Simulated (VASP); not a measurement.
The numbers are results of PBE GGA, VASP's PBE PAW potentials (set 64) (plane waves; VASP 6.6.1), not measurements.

Input for VASP

### KPOINTS
```
Automatic mesh
0
Gamma
8 8 8
0 0 0
```

File POSCAR:
```
CuI
1
    0.0000000000     2.7249372396     2.7249372396
    2.7249372396    -0.0000000000     2.7249372396
    2.7249372396     2.7249372396     0.0000000000
Cu I
1 1
Direct
  0.0000000000   0.0000000000   0.0000000000
  0.2500000000   0.2500000000   0.2500000000
```

### INCAR
```
ALGO = Normal
EDIFF = 1E-6
EDIFFG = -0.02
ENCUT = 500
GGA = PE
IBRION = 2
ISIF = 3
ISMEAR = 0
LASPH = .TRUE.
LCHARG = .FALSE.
LMAXMIX = 4
LREAL = .FALSE.
LWAVE = .FALSE.
NELM = 100
NSW = 40
PREC = Accurate
PSTRESS = 300
SIGMA = 0.05
SYSTEM = CuI
```

POTCAR, in this order: Cu I (PBE.64 set). Program: vasp_std.

The resulting files:

OUTCAR:
```
 ion  position               nearest neighbor table
   1  0.000  0.000  0.000-   2 2.36   2 2.36   2 2.36   2 2.36
   2  0.250  0.250  0.250-   1 2.36   1 2.36   1 2.36   1 2.36
  LATTYP: Found a face centered cubic cell.
 ALAT       =     5.4498744792
 Subroutine PRICEL returns:
 Original cell was already a primitive cell.
 Subroutine GETGRP returns: Found 24 space group operations
The static configuration has the point symmetry T_d .
The dynamic configuration has the point symmetry T_d .
 Subroutine INISYM returns: Found 24 space group operations
 Subroutine IBZKPT returns following result:
 Found     29 irreducible k-points:

 Following reciprocal coordinates:
            Coordinates               Weight
  0.000000  0.000000  0.000000      1.000000
  0.125000  0.000000  0.000000      8.000000
  0.250000  0.000000  0.000000      8.000000
  0.375000  0.000000  0.000000      8.000000
  0.500000  0.000000  0.000000      4.000000
  0.125000  0.125000  0.000000      6.000000
  0.250000  0.125000  0.000000     24.000000
  0.375000  0.125000  0.000000     24.000000
  0.500000  0.125000  0.000000     24.000000
...
```

**OSZICAR**
```
       N       E                     dE             d eps       ncg     rms          rms(c)
DAV:   1     0.108978979519E+03    0.10898E+03   -0.82509E+03   772   0.159E+03
DAV:   2     0.289852032574E+01   -0.10608E+03   -0.10003E+03   769   0.285E+02
DAV:   3    -0.475554798074E+01   -0.76541E+01   -0.75734E+01  1032   0.857E+01
DAV:   4    -0.498306449520E+01   -0.22752E+00   -0.22738E+00   903   0.132E+01
DAV:   5    -0.498988949576E+01   -0.68250E-02   -0.68248E-02  1098   0.239E+00    0.844E+00
DAV:   6    -0.481703035577E+01    0.17286E+00   -0.66519E+00   809   0.871E+01    0.547E+00
DAV:   7    -0.451319514886E+01    0.30384E+00   -0.15597E+00   894   0.508E+01    0.295E+00
DAV:   8    -0.451134808625E+01    0.18471E-02   -0.81435E-02  1139   0.510E+00    0.717E-01
DAV:   9    -0.450436779941E+01    0.69803E-02   -0.33170E-02   914   0.674E+00    0.137E-01
DAV:  10    -0.450463739159E+01   -0.26959E-03   -0.16401E-03  1176   0.571E-01    0.814E-02
DAV:  11    -0.450469512401E+01   -0.57732E-04   -0.43010E-04   962   0.741E-01    0.580E-02
DAV:  12    -0.450468227908E+01    0.12845E-04   -0.62911E-05   934   0.274E-01    0.159E-02
DAV:  13    -0.450468287041E+01   -0.59133E-06   -0.96977E-06  1168   0.100E-01
   1 F= 0.30725421E+01 E0= 0.30725421E+01  d E =0.307254E+01
```

OUTCAR:
```
------------------------ aborting loop because EDIFF is reached ----------------------------------------
  FORCE on cell =-STRESS in cart. coord.  units (eV):
  Direction    XX          YY          ZZ          XY          YZ          ZX
  --------------------------------------------------------------------------------------
  Total        7.5373583      7.5373583      7.5373583     -0.0000000      0.0000000     -0.0000000
  in kB      298.4215865    298.4215865    298.4215865     -0.0000000      0.0000000     -0.0000000
  external PRESSURE =      -1.5784135 kB  Pullay stress =     300.0000000 kB
  volume of cell :       40.47
      direct lattice vectors                 reciprocal lattice vectors
     0.000000000  2.724937240  2.724937240    -0.183490465  0.183490465  0.183490465
     2.724937240  0.000000000  2.724937240     0.183490465 -0.183490465  0.183490465
     2.724937240  2.724937240  0.000000000     0.183490465  0.183490465 -0.183490465
  FREE ENERGIE OF THE ION-ELECTRON SYSTEM (eV)
  ---------------------------------------------------
  free  energy   TOTEN  =        -4.5046828704 eV

  energy  without entropy=       -4.5046828704  energy(sigma->0) =       -4.50468287
  enthalpy is  TOTEN    =         3.0725420745 eV   P V=        7.5772249449

 reached required accuracy - stopping structural energy minimisation
```
(Selected blocks of OUTCAR.)

The compound is CuI, held by symmetry in the zinc blende structure, which is not its stable phase at this pressure. It was relaxed first under an external pressure of 30 GPa.
